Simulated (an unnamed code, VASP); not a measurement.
## Cross-check of ZrGeTe3 between VASP and the unnamed code

Aim: how closely do two programs agree when they are given the same cell, functional and k mesh? The cell is generated by rule, not measured, and may not be a known phase. The two relaxations start from unlike cells of this crystal (the structure described is the unnamed code's start), so only their ends are compared.

Program: the unnamed code. Level of theory: plane waves, with VASP 6.6.1 beside it; PBEsol. Results are calculated unless marked as measured.

The structure was built from a prototype and need not be the compound's stable phase.

### Step 1. Starting point

It takes space group P4mm (No. 99, tetragonal). Conventional cell: a = 5.495 Å, b = 5.495 Å, c = 5.495 Å, α = 90.00°, β = 90.00°, γ = 90.00°. Nearest to Zr lie 6 Te at 2.68 to 2.82 Å. Nearest to Ge lie 4 Te at 3.38 Å. Nearest to Te lie 2 Zr at 2.76 Å and 2 Ge at 3.38 Å. Nearest to Te lie 2 Zr at 2.68 to 2.82 Å. Farther neighbours and most contacts between anions are not listed.

### Step 2. The unnamed code: relaxation of cell and atoms, PBEsol

The unnamed code runs on its default PAW (the set named soft_2) files.

The relaxed volume is the usual yardstick between codes: in a stiff, nearly cubic crystal its relative difference is about their pressure difference at one cell divided by the bulk modulus.

Contents of input.yaml:

```yaml
crystal:
  lattice:
    - [5.4945053089, 0.0, 0.0]
    - [0.0, 5.4945053089, 0.0]
    - [0.0, 0.0, 5.4945053089]
  atoms:
    - { symbol: Zr, position: [0.0, 0.0095485433, 0.0] }
    - { symbol: Ge, position: [0.5, 0.6092000037, 0.5] }
    - { symbol: Te, position: [0.5, -0.0328734895, 0.0] }
    - { symbol: Te, position: [0.0, -0.0328734895, 0.5] }
    - { symbol: Te, position: [0.0, 0.496763958, 0.0] }
kpoints:
  mp_grid: { grid: [6, 6, 6] }
hamiltonian:
  xc: pbesol
scf:
  occupations: { method: methfessel_paxton, width: 0.15 }
output:
  forces: true
  stress: true
  eigenvalues: true
relax:
  adjacent_minimum: "off"
  f_tol: 0.002
  max_steps: 120
  cell: { stress_tol: 0.03 }
```

Started as:

```
dft run input.yaml --threads 8 --pin off --max-ram 14336MiB --backend cpu --events-out ev --progress --plain --runs-dir out
```

Numbers of over 12 decimals in the logs are rounded to 6 here.

Output:

```text
Engine: dft, aarch64-unknown-linux-gnu
Pseudopotentials: kind: paw
Pseudopotential: Zr, paw, valence charge 12, recommended cutoff 420 eV (normal), Zr.paw
Pseudopotential: Ge, paw, valence charge 14, recommended cutoff 420 eV (normal), Ge.paw
Pseudopotential: Te, paw, valence charge 16, recommended cutoff 420 eV (normal), Te.paw
Functional definition: PBEsol
  exchange = pbesol_x
  correlation = pbesol_c
Crystal: 5 atoms, lattice volume = 165.877 Å³
Basis set: ecut = 420 eV, 3239 PW (Γ), exchange–correlation on 80×80×80 points (8 copies of the dense FFT grid, shifted against one another)
Bands: 45, of which v1, the nominal top of the filled ones, is band 37 counted from 1 (36 counted from 0)
Symmetry: 8 space group operations
Space group: P4mm (ITA 99), of the structure as read, at distance tolerance 5.5e-5 Å
k-points: 40 of 216 (time reversal used)
Non-local potential: Zr, projectors of the file, l = 0: 3, l = 1: 2, l = 2: 2, l = 3: 2
Non-local potential: Ge, projectors of the file, l = 0: 2, l = 1: 2, l = 2: 3, l = 3: 1
Non-local potential: Te, projectors of the file, l = 0: 2, l = 1: 2, l = 2: 2, l = 3: 2
PAW form: soft (Blöchl's): semilocal exchange-correlation on the pseudo side does not see the compensation charge
PAW frozen core: Zr, regenerated for the run's functional, and the local potential with it (the file was generated under x = pbe(κ = 0.804, μ = 0.219515), c = pbe(β = 0.066725))
PAW frozen core: Ge, regenerated for the run's functional, and the local potential with it (the file was generated under x = pbe(κ = 0.804, μ = 0.219515), c = pbe(β = 0.066725))
PAW frozen core: Te, regenerated for the run's functional, and the local potential with it (the file was generated under x = pbe(κ = 0.804, μ = 0.219515), c = pbe(β = 0.066725))
PAW one-centre angular grid: Zr, 590 points (default); XC on 64 Gauss nodes
PAW one-centre angular grid: Ge, 590 points (default); XC on 64 Gauss nodes
PAW one-centre angular grid: Te, 590 points (default); XC on 64 Gauss nodes
Initial density: superposition of atomic densities (neutral atoms: chi_scale 0, normalization atom), corrected by the library's trained network
Initial wavefunctions: pseudopotential atomic-orbital guess
Functional: x = pbesol(κ = 0.804, μ = 0.123457), c = pbesol(β = 0.046)
SCF iter   1: F=—  HF=-29086.592711 eV  |F-HF|=—  |Δ(HF+E_count)|=         —  Δρ=2.89e-3  dr2=1.82e-2  ethr=1.77e-3  ⟨swp⟩=7.1  Hψ=7381  notcnv=0
preconditioner: auto → LDOS  [metal: Δε(μ)=0.075 eV  Ē_g=6.834 eV  σ=0.150 eV  W_gap=0.41  n_scr=32 (ndim 8)  ℏωp=14.7 eV  f_vac=0.057  D(μ)=1.88/eV (n_scr^D=6)  β→1.0]
SCF iter   2: F=—  HF=-29086.592489 eV  |F-HF|=—  |Δ(HF+E_count)|=   2.22e-4  S|Δr|=    0.00e0  Δρ=1.98e-3  dr2=1.50e-2  ethr=2.46e-5  ⟨swp⟩=2.0  Hψ=3626  notcnv=0
SCF iter   3: F=—  HF=-29086.589147 eV  |F-HF|=—  |Δ(HF+E_count)|=   3.34e-3  S|Δr|=    0.00e0  Δρ=3.40e-4  dr2=3.05e-4  ethr=2.03e-5  ⟨swp⟩=2.0  Hψ=2521  notcnv=0  defer=1
SCF iter   4: F=—  HF=-29086.589134 eV  |F-HF|=—  |Δ(HF+E_count)|=   1.37e-5  S|Δr|=    0.00e0  Δρ=1.00e-4  dr2=2.42e-5  ethr=4.12e-7  ⟨swp⟩=2.0  Hψ=2830  notcnv=0  defer=1
SCF iter   5: F=—  HF=-29086.589130 eV  |F-HF|=—  |Δ(HF+E_count)|=   3.99e-6  S|Δr|=    0.00e0  Δρ=3.33e-5  dr2=3.52e-6  ethr=3.27e-8  ⟨swp⟩=2.0  Hψ=2827  notcnv=0  defer=1
SCF iter   6: F=—  HF=-29086.589130 eV  |F-HF|=—  |Δ(HF+E_count)|=   1.81e-7  S|Δr|=    0.00e0  Δρ=9.58e-6  dr2=2.23e-7  ethr=4.75e-9  ⟨swp⟩=2.0  Hψ=2800  notcnv=0  defer=1
SCF iter   7: F=-29086.589130 eV  HF=-29086.589130 eV  |F-HF|=7.47e-9  |Δ(HF+E_count)|=   7.30e-8  S|Δr|=    0.00e0  Δρ=3.29e-6  dr2=1.78e-8  ethr=1.35e-10  ⟨swp⟩=10.5  Hψ=7565  notcnv=0
SCF 1 converged in 7 iterations: F = -29086.589130 eV  dr2 = 1.78e-8
  greatest PAW one-centre occupation: 0.998 electrons in one spin orbital (limit 2), on the Ge atom at site 1 (counted from 0), in its partial waves of l = 2
relax step   1: F+E_penalty+E_count = -29086.58912981 eV  Δ(F+E_penalty+E_count) = +0.000e0 eV  max|allowed force component| = 1.470e0 eV/Å  Δτ_max = 0.0000 Å  P = +0.500 GPa  Ω = 165.877 Å³  (7 SCF iters, dr2 threshold 1.00e-7 eV, accepted)
[...]
relax step  16: F+E_penalty+E_count = -29087.52394931 eV  Δ(F+E_penalty+E_count) = -1.873e-5 eV  max|allowed force component| = 2.827e-3 eV/Å  Δτ_max = 0.0021 Å  P = -0.001 GPa  Ω = 174.656 Å³  energy of the carried Pulay correction = -1.432e-4 eV  (6 SCF iters, dr2 threshold 9.25e-9 eV, accepted)
[...]
relax step  17: F+E_penalty+E_count = -29087.52395085 eV  Δ(F+E_penalty+E_count) = -1.542e-6 eV  max|allowed force component| = 8.365e-4 eV/Å  Δτ_max = 0.0002 Å  P = +0.000 GPa  Ω = 174.650 Å³  energy of the carried Pulay correction = -1.423e-4 eV  (5 SCF iters, dr2 threshold 4.99e-10 eV, accepted)
[...]
relax step  18: F+E_penalty+E_count = -29087.52408121 eV  Δ(F+E_penalty+E_count) = -1.304e-4 eV  max|allowed force component| = 8.721e-4 eV/Å  Δτ_max = 0.0000 Å  P = -0.001 GPa  Ω = 174.650 Å³  stress off target by 1.72e-3 GPa  SCF on the basis re-selected at this cell (its energy is not comparable with the rows above)  (9 SCF iters)
basis re-selected at this cell: Δ(F+E_penalty+E_count) = -1.304e-4 eV, ΔP = -0.001 GPa vs the last step (what re-selecting the basis moved, of the pressure what is left beyond the Pulay correction that the steps carried, after the strain that the cell walked since its last selection, with what the two solves' SCF thresholds leave and, on support functions, any second-order correction that the steps lacked; it is no m [...]
SCF converged after 9 iterations
Stability not checked: this state was not tested for a lower state beside it, because cold or Methfessel-Paxton smearing, or corrected tetrahedra, fill the levels in a way that the test cannot read (fill_not_monotonic; see scf.lower_state_search)
Free energy (F): -29087.524081 eV
Harris-Foulkes:  -29087.524081 eV  (|F-HF|=1.09e-11)
Internal energy: -29087.523981 eV  (E = F + TS)
E sigma→0 (E₀):  -29087.524056 eV
Entropy (-TS):   -0.000101 eV (-0.020 meV/atom)
Fermi energy:    7.206339 eV
Step filling:    the computed levels leave a gap of 0.0462 eV = 0.3 smearing widths at the electron count; against every level under it full and every level over it empty, smearing changes F+E_penalty+E_count by -0.444 meV and its σ→0 estimate by -0.419 meV
--- Per-component energies (eV) ---
  E_band       = -1206.524752
  E_kinetic    = 984.534692
  E_local      = -8527.163716  (includes V_loc(G=0)·N_el)
  E_nonlocal   = -425.927872
  E_hartree    = 4427.412222
  E_xc         = -604.139790
  E_vxc        = -565.527043  (∫ρ·V_xc dr)
  E_paw        = -18628.988343  (= ΣΔE_a)
  E_vpaw       = -1527.264735  (= ΣTr[D̂ρ^β])
  E_aug_tail   = -0.000241  (compensation charges beyond the density's cutoff)
  E_ewald      = -6315.459036
  E_core_change = 2.208102  (= ΣΔE_core)
  E_smearing   = -0.000101  (= −TS)
  E_closure    = -0.000000  (closes the sum)
  Σ components = -29087.524081   (vs F -29087.524081, Δ=0.00e0)
--- Forces (eV/Å), atoms counted from 1 ---
  atom   1  Zr    -0.00000000     0.00087229     0.00000000
  atom   2  Ge     0.00000000     0.00004971     0.00000000
  atom   3  Te     0.00000000    -0.00008702     0.00000000
  atom   4  Te     0.00000000    -0.00008702     0.00000000
  atom   5  Te     0.00000000    -0.00074712     0.00000000
  max |Σ_I F_I| component: 8.50e-7 eV/Å
--- Stress (GPa, compression-positive) ---
        0.000106       0.000000       0.000000
        0.000000      -0.001721       0.000000
        0.000000       0.000000       0.000106
  P = ⅓ Tr σ = -0.0005 GPa (-0.005 kbar)
--- Band table (eV; the first three rows and the last of 40) ---
  k-point 0: bands = [... 33 lower, 5.4071, 5.9312, 5.9312, 6.1990, 7.1821, 7.3518, 9.1128, 9.1610, ... 4 higher]
  k-point 1: bands = [... 33 lower, 5.2883, 5.6418, 5.8382, 6.3106, 7.5617, 7.5945, 8.7672, 9.0311, ... 4 higher]
  k-point 2: bands = [... 33 lower, 5.3482, 5.5967, 5.8549, 6.3136, 7.7463, 7.7879, 8.2206, 9.2777, ... 4 higher]
  k-point 39: bands = [... 33 lower, 5.0911, 6.6117, 6.6117, 7.2347, 8.0651, 8.4179, 8.4179, 9.6062, ... 4 higher]
--- Relaxed structure (16 steps of the walk, 16 accepted, 2 SCFs on fresh bases) ---
  F+E_penalty+E_count = -29087.52408121 eV   max|allowed force component| = 8.721e-4 eV/Å   (the final SCF, on the basis selected at the relaxed cell)
  cell:  # Å, volume = 174.6495 Å³
    - [5.292437, 0, 0]
    - [0, 6.235281, 0.0]
    - [0, 0.0, 5.292437]
  atoms:
    - { symbol: Zr, position: [0, 0.072176, 0] }
    - { symbol: Ge, position: [0.500000, 0.690494, 0.500000] }
    - { symbol: Te, position: [0.500000, -0.102153, 0] }
    - { symbol: Te, position: [0, -0.102153, 0.500000] }
    - { symbol: Te, position: [0, 0.491401, 0] }
```

The job ended after 84 s (8 threads of Arm Neoverse V2, shared host; peak memory 0.76 GiB).

(Continued in part 2 of 2.)

[Lines on the potential files, build, host, timing and source positions are cut from VASP's logs without a mark.]

[Logs are printed without paths, hosts, clocks, repeated set-up lines and the standing remarks that a program may print on its own settings, such as how far it seeks lower states.]

[Hosts, paths, dates, database ids (printed as entryN), source tags and the programs' standing remarks are cut or masked in the printed files.]

[VASP runs that did not converge can be left out without a line of their own.]
